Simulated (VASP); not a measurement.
Method: PBEsol GGA with spin-orbit coupling, VASP's PBE PAW potentials (set 64) (plane waves; VASP).

VASP input:

### KPOINTS_OPT
```
k-points along high-symmetry lines
5
Line-mode
Reciprocal
  0.000000   0.000000   0.000000 ! GAMMA
  0.500000  -0.500000   0.000000 ! Y

  0.500000  -0.500000   0.000000 ! Y
  0.634025  -0.365975   0.000000 ! C_0

  0.365975   0.365975   0.000000 ! SIGMA_0
  0.000000   0.000000   0.000000 ! GAMMA

  0.000000   0.000000   0.000000 ! GAMMA
  0.000000   0.000000  -0.500000 ! Z

  0.000000   0.000000  -0.500000 ! Z
  0.365975   0.365975  -0.500000 ! A_0

  0.634025  -0.365975  -0.500000 ! E_0
  0.500000  -0.500000  -0.500000 ! T

  0.500000  -0.500000  -0.500000 ! T
  0.500000  -0.500000   0.000000 ! Y

  0.000000   0.000000   0.000000 ! GAMMA
  0.500000   0.000000   0.000000 ! S

  0.500000   0.000000   0.000000 ! S
  0.500000   0.000000  -0.500000 ! R

  0.500000   0.000000  -0.500000 ! R
  0.000000   0.000000  -0.500000 ! Z

  0.000000   0.000000  -0.500000 ! Z
  0.500000  -0.500000  -0.500000 ! T
```

KPOINTS:
```
Automatic mesh
0
Gamma
6 6 2
0 0 0
```

### POSCAR
```
HgBr2
1
    2.2101024937    -3.4382969181     0.0000000000
    2.2101024937     3.4382969181     0.0000000000
    0.0000000000     0.0000000000    12.6797482157
Hg Br
2 4
Direct
  0.6423949050   0.3576050950   0.8327707350
  0.3576050950   0.6423949050   0.3327707350
  0.6339380408   0.3660619592   0.4611524900
  0.3660619592   0.6339380408   0.9611524900
  0.9222237168   0.0777762832   0.7060767750
  0.0777762832   0.9222237168   0.2060767750
```

INCAR:
```
# general
SYSTEM      =  HgBr2
PREC        =  Accurate
ENCUT       =  400
LREAL       =  .FALSE.
LASPH       =  .TRUE.

# electronic loop
EDIFF       =  1E-6   # SCF stop (eV)
NELM        =  100   # most electronic steps
ALGO        =  Normal   # blocked Davidson
LMAXMIX     =  6

# smearing
ISMEAR      =  0   # Gaussian
SIGMA       =  0.05   # width (eV)

# functional
GGA         =  PS   # PBEsol
GGA_COMPAT  =  .FALSE.

# spin
MAGMOM      =  18*0
LSORBIT     =  .TRUE.

# output
LWAVE       =  .FALSE.
LCHARG      =  .FALSE.
```

POTCAR, in this order: Hg Br (PBE.64 set). Program: vasp_ncl.

Output

File OUTCAR:
```
 ion  position               nearest neighbor table
   1  0.642  0.358  0.833-   4 2.50   5 2.51   5 3.12   5 3.12   4 3.15   4 3.15
   2  0.358  0.642  0.333-   3 2.50   6 2.51   6 3.12   6 3.12   3 3.15   3 3.15
   3  0.634  0.366  0.461-   2 2.50   2 3.15   2 3.15
   4  0.366  0.634  0.961-   1 2.50   1 3.15   1 3.15
   5  0.922  0.078  0.706-   1 2.51   1 3.12   1 3.12
   6  0.078  0.922  0.206-   2 2.51   2 3.12   2 3.12
  LATTYP: Found a base centered orthorhombic cell.
 ALAT       =     4.4202049874
 B/A-ratio  =     1.5557183108
 C/A-ratio  =     2.8685882786
 Subroutine PRICEL returns:
 Original cell was already a primitive cell.
 Subroutine GETGRP returns: Found  4 space group operations
The static configuration has the point symmetry C_1h.
 The point group associated with its full space group is C_2v.
The dynamic configuration has the point symmetry C_1h.
The overall configuration has the point symmetry C_1h.
 Subroutine INISYM returns: Found  4 space group operations
 Subroutine IBZKPT returns following result:
 Found     26 irreducible k-points:

 Following reciprocal coordinates:
            Coordinates               Weight
  0.000000  0.000000  0.000000      1.000000
  0.166667  0.000000  0.000000      4.000000
  0.333333  0.000000  0.000000      4.000000
  0.500000  0.000000  0.000000      2.000000
  0.166667  0.166667  0.000000      2.000000
  0.333333  0.166667  0.000000      4.000000
  0.500000  0.166667  0.000000      4.000000
 -0.333333  0.166667  0.000000      4.000000
 -0.166667  0.166667  0.000000      2.000000
  0.333333  0.333333  0.000000      2.000000
  0.500000  0.333333  0.000000      4.000000
 -0.333333  0.333333  0.000000      2.000000
  0.500000  0.500000  0.000000      1.000000
  0.000000  0.000000  0.500000      1.000000
  0.166667  0.000000  0.500000      4.000000
  0.333333  0.000000  0.500000      4.000000
...
```

### OSZICAR
```
       N       E                     dE             d eps       ncg     rms          rms(c)
DAV:   1     0.353131010721E+03    0.35313E+03   -0.20171E+04  3224   0.119E+03
DAV:   2     0.158822541318E+02   -0.33725E+03   -0.32948E+03  3892   0.296E+02
DAV:   3    -0.124644698106E+02   -0.28347E+02   -0.28154E+02  3772   0.840E+01
DAV:   4    -0.128835486412E+02   -0.41908E+00   -0.41792E+00  3546   0.109E+01
DAV:   5    -0.128902028684E+02   -0.66542E-02   -0.66525E-02  3676   0.126E+00    0.154E+01
DAV:   6    -0.118355788134E+02    0.10546E+01   -0.20065E+00  3854   0.188E+01    0.118E+01
DAV:   7    -0.118082686630E+02    0.27310E-01   -0.13263E+00  3506   0.634E+00    0.586E+00
DAV:   8    -0.117957625729E+02    0.12506E-01   -0.14705E-01  3558   0.337E+00    0.204E+00
DAV:   9    -0.117906182790E+02    0.51443E-02   -0.21594E-02  3602   0.970E-01    0.476E-01
DAV:  10    -0.117905680579E+02    0.50221E-04   -0.75344E-03  3530   0.808E-01    0.207E-01
DAV:  11    -0.117906161789E+02   -0.48121E-04   -0.38585E-04  3526   0.145E-01    0.691E-02
DAV:  12    -0.117906513776E+02   -0.35199E-04   -0.22525E-04  3834   0.146E-01    0.603E-02
DAV:  13    -0.117906725600E+02   -0.21182E-04   -0.59434E-05  3524   0.479E-02    0.155E-02
DAV:  14    -0.117906729461E+02   -0.38606E-06   -0.42606E-06  3436   0.148E-02
   1 F= -.11790673E+02 E0= -.11790673E+02  d E =-.225910E-12  mag=    -0.0000    -0.0000    -0.0000
       N       E                     dE             ncg
       N       E                     dE             ncg
       N       E                     dE             ncg
```

### OUTCAR
```
------------------------ aborting loop because EDIFF is reached ----------------------------------------
  FORCE on cell =-STRESS in cart. coord.  units (eV):
  Direction    XX          YY          ZZ          XY          YZ          ZX
  --------------------------------------------------------------------------------------
  Total       -0.0149725     -0.2868270     -0.1699526      0.0000000      0.0000000      0.0000000
  in kB       -0.1244822     -2.3847026     -1.4129997      0.0000000      0.0000000      0.0000000
  external PRESSURE =      -1.3073948 kB  Pullay stress =       0.0000000 kB
  volume of cell :      192.71
      direct lattice vectors                 reciprocal lattice vectors
     2.210102494 -3.438296918  0.000000000     0.226233852 -0.145420832  0.000000000
     2.210102494  3.438296918  0.000000000     0.226233852  0.145420832  0.000000000
     0.000000000  0.000000000 12.679748216     0.000000000  0.000000000  0.078865919
 POSITION                                       TOTAL-FORCE (eV/Angst)
 -----------------------------------------------------------------------------------
      2.21010     -0.97919     10.55932         0.000000     -0.012436      0.008474
      2.21010      0.97919      4.21945         0.000000      0.012436      0.008474
      2.21010     -0.92104      5.84730         0.000000      0.022714     -0.026998
      2.21010      0.92104     12.18717         0.000000     -0.022714     -0.026998
      2.21010     -2.90346      8.95288         0.000000      0.010186      0.018524
      2.21010      2.90346      2.61300         0.000000     -0.010186      0.018524
 -----------------------------------------------------------------------------------
    total drift:                                0.000000      0.000000      0.000661
  FREE ENERGIE OF THE ION-ELECTRON SYSTEM (eV)
  ---------------------------------------------------
  free  energy   TOTEN  =       -11.7906729461 eV

  energy  without entropy=      -11.7906729461  energy(sigma->0) =      -11.79067295

 Ion:    1  E_soc:     -0.5196965

 Ion:    2  E_soc:     -0.5196965

 Ion:    3  E_soc:     -0.0627994

 Ion:    4  E_soc:     -0.0627994

 Ion:    5  E_soc:     -0.0628306

 Ion:    6  E_soc:     -0.0628306
```
(Selected blocks of OUTCAR.)

### OUTCAR
```
 val. band max:       -0.5246013814   @ k =   0.0000   0.0000   0.5000

 cond. band min:       1.5294716116   @ k =   0.0000   0.0000   0.0000


 Fermi energy:        -0.2901748835

 k-point     1 :       0.0000    0.0000    0.0000
  band No.  band energies     occupation
      1     -14.6502      1.00000
      2     -14.6502      1.00000
      3     -14.5005      1.00000
      4     -14.5005      1.00000
      5     -14.1997      1.00000
      6     -14.1997      1.00000
      7     -14.0179      1.00000
      8     -14.0179      1.00000
      9      -7.4472      1.00000
     10      -7.4472      1.00000
     11      -7.4098      1.00000
     12      -7.4098      1.00000
     13      -6.9354      1.00000
     14      -6.9354      1.00000
     15      -6.9294      1.00000
     16      -6.9294      1.00000
     17      -6.0599      1.00000
     18      -6.0599      1.00000
     19      -5.9619      1.00000
     20      -5.9619      1.00000
     21      -5.4239      1.00000
     22      -5.4239      1.00000
     23      -5.4032      1.00000
     24      -5.4032      1.00000
     25      -5.0441      1.00000
     26      -5.0441      1.00000
     27      -5.0274      1.00000
     28      -5.0274      1.00000
     29      -4.0934      1.00000
     30      -4.0934      1.00000
     31      -3.8168      1.00000
     32      -3.8168      1.00000
     33      -2.6272      1.00000
     34      -2.6272      1.00000
     35      -2.1082      1.00000
     36      -2.1082      1.00000
     37      -1.5381      1.00000
     38      -1.5381      1.00000
     39      -1.1948      1.00000
     40      -1.1948      1.00000
     41      -1.0780      1.00000
     42      -1.0780      1.00000
     43      -1.0027      1.00000
     44      -1.0027      1.00000
     45      -0.9507      1.00000
     46      -0.9507      1.00000
     47      -0.8516      1.00000
     48      -0.8516      1.00000
     49      -0.5709      1.00000
     50      -0.5709      1.00000
     51      -0.5564      1.00000
...
```

The path is coarsely sampled, so an indirect gap can come out somewhat too large.

The compound is HgBr2 in the sg36 structure. It was relaxed first.
